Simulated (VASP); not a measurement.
Consider the following.

```
WS2
1.0
   12.75194     0.00000     0.00000
   -6.37597    11.04350     0.00000
    0.00000     0.00000    25.05861
W S
32 64
Cartesian
 -0.00001   1.84059  15.97036
  1.59400   0.92029   9.08826
 -1.59400   4.60146  15.97036
  0.00001   3.68116   9.08826
 -3.18799   7.36234  15.97036
 -1.59399   6.44204   9.08826
 -4.78198  10.12321  15.97036
 -3.18798   9.20292   9.08826
  3.18798   1.84059  15.97036
  4.78198   0.92029   9.08826
  1.59399   4.60146  15.97036
  3.18799   3.68116   9.08826
 -0.00001   7.36234  15.97036
  1.59400   6.44204   9.08826
 -1.59400  10.12321  15.97036
  0.00001   9.20292   9.08826
  6.37596   1.84059  15.97036
  7.96997   0.92029   9.08826
  4.78197   4.60146  15.97036
  6.37598   3.68116   9.08826
  3.18798   7.36234  15.97036
  4.78198   6.44204   9.08826
  1.59399  10.12321  15.97036
  3.18799   9.20292   9.08826
  9.56395   1.84059  15.97036
 11.15795   0.92029   9.08826
  7.96995   4.60146  15.97036
  9.56396   3.68116   9.08826
  6.37596   7.36234  15.97036
  7.96997   6.44204   9.08826
  4.78197  10.12321  15.97036
  6.37598   9.20292   9.08826
 -0.00001   1.84059   7.43790
  1.59400   0.92029  17.62072
  1.59400   0.92029  14.31949
 -0.00001   1.84059  10.73912
 -1.59400   4.60146   7.43790
  0.00001   3.68116  17.62072
  0.00001   3.68116  14.31949
 -1.59400   4.60146  10.73912
 -3.18799   7.36234   7.43790
 -1.59399   6.44204  17.62072
 -1.59399   6.44204  14.31949
 -3.18799   7.36234  10.73912
 -4.78198  10.12321   7.43790
 -3.18798   9.20292  17.62072
 -3.18798   9.20292  14.31949
 -4.78198  10.12321  10.73912
  3.18798   1.84059   7.43790
  4.78198   0.92029  17.62072
  4.78198   0.92029  14.31949
  3.18798   1.84059  10.73912
  1.59399   4.60146   7.43790
  3.18799   3.68116  17.62072
  3.18799   3.68116  14.31949
  1.59399   4.60146  10.73912
 -0.00001   7.36234   7.43790
  1.59400   6.44204  17.62072
  1.59400   6.44204  14.31949
 -0.00001   7.36234  10.73912
 -1.59400  10.12321   7.43790
  0.00001   9.20292  17.62072
  0.00001   9.20292  14.31949
 -1.59400  10.12321  10.73912
  6.37596   1.84059   7.43790
  7.96997   0.92029  17.62072
  7.96997   0.92029  14.31949
  6.37596   1.84059  10.73912
  4.78197   4.60146   7.43790
  6.37598   3.68116  17.62072
  6.37598   3.68116  14.31949
  4.78197   4.60146  10.73912
  3.18798   7.36234   7.43790
  4.78198   6.44204  17.62072
  4.78198   6.44204  14.31949
  3.18798   7.36234  10.73912
  1.59399  10.12321   7.43790
  3.18799   9.20292  17.62072
  3.18799   9.20292  14.31949
  1.59399  10.12321  10.73912
  9.56395   1.84059   7.43790
 11.15795   0.92029  17.62072
 11.15795   0.92029  14.31949
  9.56395   1.84059  10.73912
  7.96995   4.60146   7.43790
  9.56396   3.68116  17.62072
  9.56396   3.68116  14.31949
  7.96995   4.60146  10.73912
  6.37596   7.36234   7.43790
  7.96997   6.44204  17.62072
  7.96997   6.44204  14.31949
  6.37596   7.36234  10.73912
  4.78197  10.12321   7.43790
  6.37598   9.20292  17.62072
  6.37598   9.20292  14.31949
  4.78197  10.12321  10.73912
```

Calculation: PBE GGA, VASP's PBE PAW potentials (set 64) (plane waves; VASP). Numerical set-up: PREC = Normal, LREAL = Auto, EDIFF = 1E-5, 400 eV cut-off, 1×1×1 Γ-centred mesh, Gaussian smearing of 0.050 eV, potentials W_sv S.

The supercell is sampled at Γ alone, which is coarse: total energies, pressure and levels can be off, energies of defects by several tenths of an eV.

### Question
The ions are relaxed. What does this cell relax into?

### Answer

```
WS2
1.0
   12.75194     0.00000     0.00000
   -6.37597    11.04350     0.00000
    0.00000     0.00000    25.05861
W S
32 64
Direct
  0.08333   0.16667   0.63732
  0.16667   0.08333   0.36268
  0.08333   0.41667   0.63732
  0.16667   0.33333   0.36268
  0.08333   0.66667   0.63732
  0.16667   0.58333   0.36268
  0.08333   0.91667   0.63732
  0.16667   0.83333   0.36268
  0.33333   0.16667   0.63732
  0.41667   0.08333   0.36268
  0.33333   0.41667   0.63732
  0.41667   0.33333   0.36268
  0.33333   0.66667   0.63732
  0.41667   0.58333   0.36268
  0.33333   0.91667   0.63732
  0.41667   0.83333   0.36268
  0.58333   0.16667   0.63732
  0.66667   0.08333   0.36268
  0.58333   0.41667   0.63732
  0.66667   0.33333   0.36268
  0.58333   0.66667   0.63732
  0.66667   0.58333   0.36268
  0.58333   0.91667   0.63732
  0.66667   0.83333   0.36268
  0.83333   0.16667   0.63732
  0.91667   0.08333   0.36268
  0.83333   0.41667   0.63732
  0.91667   0.33333   0.36268
  0.83333   0.66667   0.63732
  0.91667   0.58333   0.36268
  0.83333   0.91667   0.63732
  0.91667   0.83333   0.36268
  0.08333   0.16667   0.30007
  0.16667   0.08333   0.69993
  0.16667   0.08333   0.57475
  0.08333   0.16667   0.42525
  0.08333   0.41667   0.30007
  0.16667   0.33333   0.69993
  0.16667   0.33333   0.57475
  0.08333   0.41667   0.42525
  0.08333   0.66667   0.30007
  0.16667   0.58333   0.69993
  0.16667   0.58333   0.57475
  0.08333   0.66667   0.42525
  0.08333   0.91667   0.30007
  0.16667   0.83333   0.69993
  0.16667   0.83333   0.57475
  0.08333   0.91667   0.42525
  0.33333   0.16667   0.30007
  0.41667   0.08333   0.69993
  0.41667   0.08333   0.57475
  0.33333   0.16667   0.42525
  0.33333   0.41667   0.30007
  0.41667   0.33333   0.69993
  0.41667   0.33333   0.57475
  0.33333   0.41667   0.42525
  0.33333   0.66667   0.30007
  0.41667   0.58333   0.69993
  0.41667   0.58333   0.57475
  0.33333   0.66667   0.42525
  0.33333   0.91667   0.30007
  0.41667   0.83333   0.69993
  0.41667   0.83333   0.57475
  0.33333   0.91667   0.42525
  0.58333   0.16667   0.30007
  0.66667   0.08333   0.69993
  0.66667   0.08333   0.57475
  0.58333   0.16667   0.42525
  0.58333   0.41667   0.30007
  0.66667   0.33333   0.69993
  0.66667   0.33333   0.57475
  0.58333   0.41667   0.42525
  0.58333   0.66667   0.30007
  0.66667   0.58333   0.69993
  0.66667   0.58333   0.57475
  0.58333   0.66667   0.42525
  0.58333   0.91667   0.30007
  0.66667   0.83333   0.69993
  0.66667   0.83333   0.57475
  0.58333   0.91667   0.42525
  0.83333   0.16667   0.30007
  0.91667   0.08333   0.69993
  0.91667   0.08333   0.57475
  0.83333   0.16667   0.42525
  0.83333   0.41667   0.30007
  0.91667   0.33333   0.69993
  0.91667   0.33333   0.57475
  0.83333   0.41667   0.42525
  0.83333   0.66667   0.30007
  0.91667   0.58333   0.69993
  0.91667   0.58333   0.57475
  0.83333   0.66667   0.42525
  0.83333   0.91667   0.30007
  0.91667   0.83333   0.69993
  0.91667   0.83333   0.57475
  0.83333   0.91667   0.42525
```

### Question
How much energy does the relaxation gain?

### Answer
The energy (σ→0) changes by -42.2 meV/atom, in 3 ionic steps.

The cell is a supercell, built from a database entry that may be metastable or hypothetical.
